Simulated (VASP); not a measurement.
Calculation: r2SCAN+rVV10, VASP's PBE PAW potentials (set 64) (plane waves; VASP). For the first row: Numerical set-up: 520 eV cut-off, 12×12×12 Γ-centred mesh, first-order Methfessel-Paxton smearing of 0.10 eV, potentials Ti_sv Co.

```json
[
 {"system": "TiCo (CsCl type)", "energy (eV/atom)": "-13.1225"},
 {"system": "Ti (hcp)", "energy (eV/atom)": "-12.6753"},
 {"system": "Co (hcp)", "energy (eV/atom)": "-13.0085"}
]
```

The references are the elements' solids at the same level; no temperature or zero-point terms are added.

What is the formation energy per atom of TiCo?

The references average (1×(-12.6753) + 1×(-13.0085))/2 = -12.8419 eV, so the formation energy is -13.1225 − (-12.8419) = -0.281 eV/atom.
